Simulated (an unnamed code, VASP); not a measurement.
# ReW (Re-W stack, (100) layers): VASP beside the unnamed code, part 2 of 2

Aim: how closely do two programs agree when they are given the same cell, functional and k mesh? The cell is taken from a series of runs on this material, whose earlier steps may have relaxed, scaled, displaced or heated it; both programs get it as it stands.

VASP 6.6.1 and the unnamed code.

So far: The starting structure; the unnamed code: zone-centre phonons, LDA.

**3. VASP: zone-centre phonons, LDA**

Level of this step: LDA; plane waves and PAW (Re, W) (VASP).

The same cell, functional (in two slightly different forms), mesh and smearing now go to VASP, with its own data sets.

Lines of VASP's logs that name or quote its potential files are left out.

INCAR

```
SYSTEM = ReW
PREC = Accurate
ENCUT = 600
EDIFF = 1E-08
NELM = 120
ISMEAR = -1
SIGMA = 0.1
LREAL = .FALSE.
ALGO = Normal
GGA = PW92
NBANDS = 12
LASPH = .TRUE.
LORBIT = 11
LWAVE = .FALSE.
LCHARG = .FALSE.
ISIF = 2
IBRION = 8
GGA_COMPAT = .FALSE.
NELMDL = -8
KPAR = 2
```

POSCAR

```
ReW
1.0
    3.0101462407      0.0000000000      0.0000000000
    0.0000000000      3.0101462407      0.0000000000
    0.0000000000      0.0000000000     27.7813519091
Re W
1 1
Direct
    0.0000000000      0.0000000000      0.2113159232
    0.5000000000      0.5000000000      0.2562883908
```

KPOINTS

```
Automatic mesh
0
Gamma
16 16 1
0 0 0
```

The projector-augmented-wave data sets are Re and W (LDA family, release 64).

Command:

```
$ mpirun -np 2 vasp_std
```

Numbers of over 12 decimals in the logs are rounded to 6 here.

The log of the run:

```text
[banner, memory and clock lines left out]
running    2 mpi-ranks, on    1 nodes
 distrk:  each k-point on    1 cores,    2 groups
 distr:  one band on    1 cores,    1 groups

 POSCAR found type information on POSCAR ReW
 POSCAR found :  2 types and       2 ions
|                                                                             |
|               ----> ADVICE to this user running VASP <----                  |
|                                                                             |
|     You enforced a specific xc type in the INCAR file but a different       |
|     [... a line on the potential file left out ...]
|     I HOPE YOU KNOW WHAT YOU ARE DOING!                                     |
|                                                                             |

 LDA part: xc-table for (Slater(with rela. corr.)+PW92), standard interpolation
 POSCAR, INCAR and KPOINTS ok, starting setup
 FFT: planning ... GRIDC
 FFT: planning ... GRID_SOFT
 FFT: planning ... GRID
 WAVECAR not read
 entering main loop
       N       E                     dE             d eps       ncg     rms          rms(c)
DAV:   1     0.920081443465E+02    0.92008E+02   -0.37609E+03  1080   0.786E+02
DAV:   2    -0.112146086015E+02   -0.10322E+03   -0.92261E+02  2124   0.258E+02
DAV:   3    -0.250723019514E+02   -0.13858E+02   -0.13035E+02  1648   0.749E+01
DAV:   4    -0.259719470814E+02   -0.89965E+00   -0.86290E+00  1920   0.224E+01
DAV:   5    -0.259965444057E+02   -0.24597E-01   -0.24090E-01  1668   0.263E+00
DAV:   6    -0.259977393940E+02   -0.11950E-02   -0.11595E-02  1800   0.638E-01
DAV:   7    -0.259978087885E+02   -0.69394E-04   -0.69354E-04  1692   0.951E-02
DAV:   8    -0.259978099201E+02   -0.11317E-05   -0.11312E-05  1844   0.135E-02    0.314E+01
DAV:   9    -0.244013008781E+02    0.15965E+01   -0.25421E+00  1672   0.979E+00    0.152E+01
DAV:  10    -0.241589520019E+02    0.24235E+00   -0.20165E+00  1892   0.152E+01    0.335E+00
DAV:  11    -0.240443269208E+02    0.11463E+00   -0.48343E-01  1876   0.611E+00    0.880E-01
DAV:  12    -0.240442792605E+02    0.47660E-04   -0.71952E-02  1812   0.194E+00    0.879E-01
DAV:  13    -0.240355303151E+02    0.87489E-02   -0.41845E-02  1880   0.182E+00    0.117E-01
DAV:  14    -0.240355005448E+02    0.29770E-04   -0.12723E-03  1556   0.315E-01    0.747E-02
[...]
DAV:  23    -0.240368087957E+02   -0.10575E-04   -0.41482E-07  1360   0.160E-03    0.220E-04
DAV:  24    -0.240368138705E+02   -0.50747E-05   -0.26766E-07  1384   0.109E-03    0.130E-04
DAV:  25    -0.240368149384E+02   -0.10679E-05   -0.28826E-08  1556   0.502E-04    0.603E-05
DAV:  26    -0.240368153388E+02   -0.40040E-06   -0.52559E-09  1192   0.207E-04    0.281E-05
DAV:  27    -0.240368155897E+02   -0.25094E-06   -0.80870E-09  1176   0.189E-04    0.263E-05
DAV:  28    -0.240368156223E+02   -0.32644E-07   -0.61663E-10  1044   0.962E-05    0.900E-06
DAV:  29    -0.240368156375E+02   -0.15180E-07   -0.21079E-10   916   0.796E-05    0.119E-05
DAV:  30    -0.240368156400E+02   -0.24953E-08   -0.13774E-11   900   0.567E-05
   1 F= -.24036816E+02 E0= -.24007657E+02  d E =-.583165E-01
 Linear response reoptimize wavefunctions to high precision
DAV:   1    -0.240368156416E+02   -0.16003E-08   -0.15986E-12  1092   0.512E-05
DAV:   2    -0.240368156416E+02    0.10004E-10    0.31649E-11   908   0.325E-05
 Linear response DOF=           4
 Linear response progress:
  Degree of freedom:   1/  4
       N       E                     dE             d eps       ncg     rms          rms(c)
RMM:   1    -0.109747130984E+00   -0.10975E+00    0.17138E-01  2058   0.183E+01
RMM:   2    -0.160948444739E+00   -0.51201E-01   -0.55950E-02  3364   0.200E+00    0.205E-01
RMM:   3    -0.161109148885E+00   -0.16070E-03   -0.34414E-03  3701   0.400E-01    0.123E-01
RMM:   4    -0.161142569177E+00   -0.33420E-04   -0.49445E-04  3750   0.150E-01    0.259E-02
RMM:   5    -0.161219260501E+00   -0.76691E-04   -0.91053E-05  3661   0.750E-02    0.380E-02
RMM:   6    -0.161207834572E+00    0.11426E-04   -0.22818E-05  3500   0.444E-02    0.639E-03
RMM:   7    -0.161209884658E+00   -0.20501E-05   -0.11161E-05  4095   0.162E-02    0.590E-03
RMM:   8    -0.161209001292E+00    0.88337E-06   -0.11996E-07  3589   0.853E-03    0.103E-03
RMM:   9    -0.161207688624E+00    0.13127E-05   -0.81755E-07  4361   0.236E-03    0.578E-04
RMM:  10    -0.161206523124E+00    0.11655E-05   -0.80272E-08  4016   0.934E-04    0.133E-04
RMM:  11    -0.161206226087E+00    0.29704E-06   -0.13017E-07  4423   0.457E-04    0.459E-05
RMM:  12    -0.161206122003E+00    0.10408E-06   -0.66852E-08  4244   0.362E-04    0.162E-05
RMM:  13    -0.161206108917E+00    0.13087E-07   -0.81259E-08  4556   0.323E-04    0.453E-06
RMM:  14    -0.161206106881E+00    0.20351E-08   -0.84067E-08  4495   0.321E-04    0.243E-06
 first order change of Fermi-energy  -0.48517E-02
 force on displaced ion       1 direction 1 :  -1.819   0.000  -0.019
 Linear response progress:
  Degree of freedom:   2/  4
       N       E                     dE             d eps       ncg     rms          rms(c)
RMM:   1    -0.163349072941E+00   -0.16335E+00    0.94636E-02  1215   0.189E+01
RMM:   2    -0.208348539900E+00   -0.44999E-01   -0.52258E-02  1914   0.180E+00    0.432E-01
RMM:   3    -0.210018965104E+00   -0.16704E-02   -0.61274E-03  1838   0.661E-01    0.437E-01
RMM:   4    -0.207554583966E+00    0.24644E-02   -0.21973E-03  1667   0.661E-01    0.348E-01
RMM:   5    -0.208203335336E+00   -0.64875E-03   -0.12325E-03  1761   0.443E-01    0.325E-01
RMM:   6    -0.207320908172E+00    0.88243E-03   -0.42613E-04  1671   0.309E-01    0.286E-02
RMM:   7    -0.207282982108E+00    0.37926E-04   -0.13002E-04  2106   0.751E-02    0.118E-02
RMM:   8    -0.207294041176E+00   -0.11059E-04   -0.91282E-06  2109   0.225E-02    0.555E-03
RMM:   9    -0.207293684321E+00    0.35685E-06   -0.16890E-06  2198   0.713E-03    0.214E-03
RMM:  10    -0.207295426746E+00   -0.17424E-05   -0.30444E-07  2124   0.368E-03    0.547E-04
RMM:  11    -0.207296361476E+00   -0.93473E-06   -0.97729E-08  2272   0.135E-03    0.168E-04
RMM:  12    -0.207297307201E+00   -0.94572E-06   -0.83758E-08  2198   0.778E-04    0.225E-04
RMM:  13    -0.207297399831E+00   -0.92631E-07   -0.32870E-08  2134   0.615E-04    0.939E-05
RMM:  14    -0.207297963589E+00   -0.56376E-06   -0.69316E-08  2323   0.590E-04    0.774E-05
RMM:  15    -0.207298059387E+00   -0.95798E-07   -0.24239E-08  2428   0.386E-04    0.226E-05
RMM:  16    -0.207298153668E+00   -0.94280E-07   -0.19742E-08  2384   0.338E-04    0.289E-05
RMM:  17    -0.207298158833E+00   -0.51654E-08   -0.55409E-09  2290   0.307E-04    0.834E-06
 first order change of Fermi-energy  -0.71242E+00
 force on displaced ion       1 direction 3 :  -0.000  -0.000 -18.619
 Linear response progress:
  Degree of freedom:   3/  4
       N       E                     dE             d eps       ncg     rms          rms(c)
RMM:   1    -0.116526097946E+00   -0.11653E+00   -0.66454E-02  3425   0.284E+00
RMM:   2    -0.119502346007E+00   -0.29762E-02   -0.36357E-03  3016   0.940E-01    0.186E-01
RMM:   3    -0.119278983844E+00    0.22336E-03   -0.75073E-04  3928   0.166E-01    0.109E-01
RMM:   4    -0.119273115254E+00    0.58686E-05   -0.31660E-04  3959   0.117E-01    0.227E-02
RMM:   5    -0.119274674639E+00   -0.15594E-05   -0.82588E-06  3480   0.343E-02    0.134E-02
RMM:   6    -0.119275735225E+00   -0.10606E-05   -0.33557E-06  3612   0.121E-02    0.714E-03
RMM:   7    -0.119278751510E+00   -0.30163E-05   -0.14490E-06  3583   0.807E-03    0.361E-03
RMM:   8    -0.119279520446E+00   -0.76894E-06    0.23793E-07  3516   0.389E-03    0.588E-04
RMM:   9    -0.119279242785E+00    0.27766E-06   -0.61130E-08  4220   0.125E-03    0.155E-04
RMM:  10    -0.119278924981E+00    0.31780E-06   -0.73045E-08  3775   0.571E-04    0.163E-04
RMM:  11    -0.119278877888E+00    0.47094E-07    0.43451E-09  3961   0.359E-04    0.403E-05
RMM:  12    -0.119278839364E+00    0.38524E-07   -0.10900E-08  4146   0.300E-04    0.170E-05
RMM:  13    -0.119278826183E+00    0.13181E-07    0.10666E-07  4481   0.275E-04    0.436E-06
RMM:  14    -0.119278826828E+00   -0.64581E-09   -0.18111E-07  4300   0.278E-04    0.158E-06
RMM:  15    -0.119278828280E+00   -0.14513E-08    0.23573E-07  4414   0.278E-04    0.203E-06
RMM:  16    -0.119278826812E+00    0.14681E-08   -0.19216E-07  4375   0.279E-04    0.878E-07
RMM:  17    -0.119278826608E+00    0.20323E-09    0.11105E-07  4343   0.279E-04    0.874E-07
RMM:  18    -0.119278827497E+00   -0.88889E-09   -0.16045E-07  4251   0.280E-04    0.161E-06
RMM:  19    -0.119278827821E+00   -0.32398E-09    0.78421E-08  4223   0.280E-04    0.336E-07
 first order change of Fermi-energy   0.41696E-02
 force on displaced ion       2 direction 1 :  -1.818   0.000  -0.005
 Linear response progress:
  Degree of freedom:   4/  4
       N       E                     dE             d eps       ncg     rms          rms(c)
RMM:   1    -0.148286052942E+00   -0.14829E+00   -0.19613E-02  1503   0.588E+00
RMM:   2    -0.155758459577E+00   -0.74724E-02   -0.11455E-02  1767   0.103E+00    0.401E-01
RMM:   3    -0.156478728265E+00   -0.72027E-03   -0.28532E-03  1722   0.656E-01    0.556E-01
RMM:   4    -0.154955247264E+00    0.15235E-02   -0.40967E-04  1715   0.248E-01    0.353E-01
RMM:   5    -0.154866376153E+00    0.88871E-04   -0.14269E-03  2136   0.244E-01    0.507E-02
RMM:   6    -0.154827979328E+00    0.38397E-04   -0.10008E-04  1893   0.888E-02    0.425E-02
RMM:   7    -0.154756731993E+00    0.71247E-04   -0.30055E-05  1797   0.774E-02    0.800E-03
RMM:   8    -0.154749174231E+00    0.75578E-05   -0.44630E-06  2040   0.175E-02    0.219E-03
RMM:   9    -0.154748503327E+00    0.67090E-06   -0.86451E-07  2264   0.394E-03    0.203E-03
RMM:  10    -0.154747174194E+00    0.13291E-05   -0.96334E-08  1898   0.357E-03    0.726E-04
RMM:  11    -0.154746367624E+00    0.80657E-06   -0.36648E-08  2026   0.125E-03    0.173E-04
RMM:  12    -0.154745957820E+00    0.40980E-06   -0.38651E-08  2293   0.438E-04    0.141E-04
RMM:  13    -0.154745822770E+00    0.13505E-06   -0.72721E-08  2201   0.488E-04    0.195E-04
RMM:  14    -0.154745746404E+00    0.76366E-07    0.22162E-08  2307   0.344E-04    0.664E-05
RMM:  15    -0.154745853299E+00   -0.10690E-06   -0.16644E-08  2407   0.290E-04    0.264E-05
RMM:  16    -0.154745917227E+00   -0.63928E-07   -0.28146E-08  2333   0.234E-04    0.140E-05
RMM:  17    -0.154745927939E+00   -0.10712E-07   -0.67393E-08  2370   0.224E-04    0.731E-06
RMM:  18    -0.154745878937E+00    0.49001E-07   -0.91800E-08  2459   0.234E-04    0.597E-06
RMM:  19    -0.154745876514E+00    0.24228E-08   -0.12926E-08  2475   0.211E-04    0.252E-06
 first order change of Fermi-energy   0.71291E+00
 force on displaced ion       2 direction 3 :   0.000  -0.000 -18.614
 Linear response finished
```

Parts of OUTCAR (step 3):

```text
ion  position               nearest neighbor table
   1  0.000  0.000  0.211-   2 2.47   2 2.47   2 2.47   2 2.47
   2  0.500  0.500  0.256-   1 2.47   1 2.47   1 2.47   1 2.47

  LATTYP: Found a simple tetragonal cell.
 ALAT       =     3.0101462407
 C/A-ratio  =     9.2292366176

 Subroutine GETGRP returns: Found  8 space group operations
 (whereof  8 operations were pure point group operations)

The static configuration has the point symmetry C_4v.

 Found     45 irreducible k-points:

   k-points           NKPTS =     45   k-points in BZ     NKDIM =     45   number of bands    NBANDS=     12

   dimension x,y,z NGX =    24 NGY =   24 NGZ =  224
   dimension x,y,z NGXF=    48 NGYF=   48 NGZF=  448

   ENCUT  =  600.0 eV  44.10 Ry    6.64 a.u.   6.01  6.01 55.49*2*pi/ulx,y,z

   NELECT =      13.0000    total number of electrons

 k-points in reciprocal lattice and weights: Automatic mesh
   0.00000000  0.00000000  0.00000000       0.004
   0.06250000  0.00000000  0.00000000       0.016
   0.12500000  0.00000000  0.00000000       0.016
   0.18750000  0.00000000  0.00000000       0.016
   0.25000000  0.00000000  0.00000000       0.016
   0.31250000  0.00000000  0.00000000       0.016
   0.37500000  0.00000000  0.00000000       0.016
   0.43750000  0.00000000  0.00000000       0.016
   0.50000000  0.00000000  0.00000000       0.008
[...]
0.50000000  0.43750000  0.00000000       0.016
   0.50000000  0.50000000  0.00000000       0.004

 average (electrostatic) potential at core
       1 -50.1385       2 -48.6039

  Total       -0.7128701     -0.7128701     -0.0102821      0.0000000      0.0000000      0.0000000
  in kB       -4.5372469     -4.5372469     -0.0654431      0.0000000      0.0000000      0.0000000
  external PRESSURE =      -3.0466456 kB  Pullay stress =       0.0000000 kB

  energy-cutoff  :      600.00
  volume of cell :      251.73
      direct lattice vectors                 reciprocal lattice vectors
     3.010146241  0.000000000  0.000000000     0.332209773  0.000000000  0.000000000
     0.000000000  3.010146241  0.000000000     0.000000000  0.332209773  0.000000000
     0.000000000  0.000000000 27.781351909     0.000000000  0.000000000  0.035995369

 POSITION                                       TOTAL-FORCE (eV/Angst)
 -----------------------------------------------------------------------------------
      0.00000      0.00000      5.87064         0.000000      0.000000      0.004530
      1.50507      1.50507      7.12004         0.000000      0.000000     -0.004530
 -----------------------------------------------------------------------------------
    total drift:                                0.000000     -0.000000     -0.000061

 Eigenvectors and eigenvalues of the dynamical matrix
 ----------------------------------------------------

   1 f  =    7.013005 THz    44.064008 2PiTHz  233.928655 cm-1    29.003444 meV
             X         Y         Z           dx          dy          dz
      0.000000  0.000000  5.870642     0.000000    0.000000   -0.704897
      1.505073  1.505073  7.120038     0.000000    0.000000    0.709310

   2 f  =    2.191609 THz    13.770286 2PiTHz   73.104213 cm-1     9.063763 meV
             X         Y         Z           dx          dy          dz
      0.000000  0.000000  5.870642    -0.704940    0.000000    0.000000
      1.505073  1.505073  7.120038     0.709267    0.000000    0.000000

   3 f  =    2.191609 THz    13.770286 2PiTHz   73.104213 cm-1     9.063763 meV
             X         Y         Z           dx          dy          dz
      0.000000  0.000000  5.870642     0.000000    0.704940    0.000000
      1.505073  1.505073  7.120038     0.000000   -0.709267    0.000000

   4 f/i=    0.000273 THz     0.001715 2PiTHz    0.009102 cm-1     0.001129 meV
             X         Y         Z           dx          dy          dz
      0.000000  0.000000  5.870642     0.709267    0.000000    0.000000
      1.505073  1.505073  7.120038     0.704940    0.000000    0.000000

   5 f/i=    0.000273 THz     0.001715 2PiTHz    0.009102 cm-1     0.001129 meV
             X         Y         Z           dx          dy          dz
      0.000000  0.000000  5.870642     0.000000   -0.709267   -0.000000
      1.505073  1.505073  7.120038     0.000000   -0.704940    0.000000

   6 f/i=    0.000449 THz     0.002822 2PiTHz    0.014983 cm-1     0.001858 meV
             X         Y         Z           dx          dy          dz
      0.000000  0.000000  5.870642     0.000000   -0.000000    0.709310
      1.505073  1.505073  7.120038     0.000000    0.000000    0.704897

 ELASTIC MODULI CONTR FROM IONIC RELAXATION (kBar)
 Direction    XX          YY          ZZ          XY          YZ          ZX
 --------------------------------------------------------------------------------
 XX        -222.9998   -222.9998   -203.1401      0.0000     -0.0000     -0.0000
 YY        -222.9998   -222.9998   -203.1401      0.0000     -0.0000     -0.0000
 ZZ        -203.1401   -203.1401   -185.0490      0.0000     -0.0000     -0.0000
 XY           0.0000      0.0000      0.0000     -0.0000      0.0000      0.0000
 YZ          -0.0000     -0.0000     -0.0000      0.0000     -4.1827     -0.0000
 ZX          -0.0000     -0.0000     -0.0000      0.0000     -0.0000    -13.3606
 --------------------------------------------------------------------------------
```

This run has no spin polarisation. Its electron count is odd, so without a moment it is a metal by construction. The data sets Re and W keep the semicore shell frozen, which is cheaper and a little less accurate.

**4. Differences**

Known differences besides the potentials themselves: the unnamed code cuts the interaction across the vacuum, VASP repeats the sheet without a dipole correction; the data sets hold 29 valence electrons in the unnamed code (on its PAW soft_1 files) and 13 in VASP; the cutoff is 420 eV in the unnamed code and 600 eV in VASP; VASP's log shows a relativistic correction to its local exchange, the unnamed code's none. Total energies have different zeros and are not compared.

Both answers:

| quantity | unnamed code | VASP | difference |
| --- | --- | --- | --- |
| optical mode 1 to 2 (cm⁻¹) | 103.3 | 73.1 | +41.35 % |
| optical mode 3 (cm⁻¹) | 237.6 | 233.9 | +1.56 % |

Modes are paired by rising frequency, not by their patterns, so a pair may set unlike modes beside each other; they are those without the splitting of longitudinal modes. Where the cell holds vacuum, a pressure given here is an average over it and none of the material.

**5. What the set-up changes**

Further runs change the set-up of one program: the unnamed code's method, potentials or start, or VASP's data sets, cutoff or form of LDA. The table gives the unnamed code less VASP for each quantity, since a change that brings one quantity closer may part another.

```
                                                             run  optical mode 1 to 2 (%)  optical mode 3 (%)
                                                        as above                       41                 1.6
VASP with the data sets Re_sv_GW and W_sv and a cutoff of 500 eV                     -6.3               -0.50
```

**6. Results**

- r.m.s. difference of the optical zone-centre modes, each program's sorted by frequency (zone-centre phonons, LDA): 25 cm⁻¹
- difference in optical mode 1 to 2 (zone-centre phonons, LDA): +41.3 %

**Reading.** The r.m.s. difference of the optical zone-centre modes, each program's sorted by frequency is 25 cm⁻¹ (zone-centre phonons, LDA). The data sets hold unlike numbers of valence electrons (29 in the unnamed code and 13 in VASP), so part of the differences may come from the potentials. Among the rows given in per cent, the largest difference of the zone-centre phonons, LDA pair is in optical mode 1 to 2, +41.3 %. Zone-centre phonons, LDA, VASP with the data sets Re_sv_GW and W_sv and a cutoff of 500 eV: the difference in optical mode 1 to 2 goes from 41 to -6.3 %; the difference in optical mode 3 goes from 1.6 to -0.50 %. Such differences can come from data sets, numerical settings and the points named under the comparisons, not from the functional's error against experiment.

[Lines on the potential files, build, host, timing and source positions are cut from VASP's logs without a mark.]

[Logs are printed without paths, hosts, clocks, repeated set-up lines and the standing remarks that a program may print on its own settings, such as how far it seeks lower states.]

[Hosts, paths, dates, database ids (printed as entryN), source tags and the programs' standing remarks are cut or masked in the printed files.]

[VASP runs that did not converge can be left out without a line of their own.]
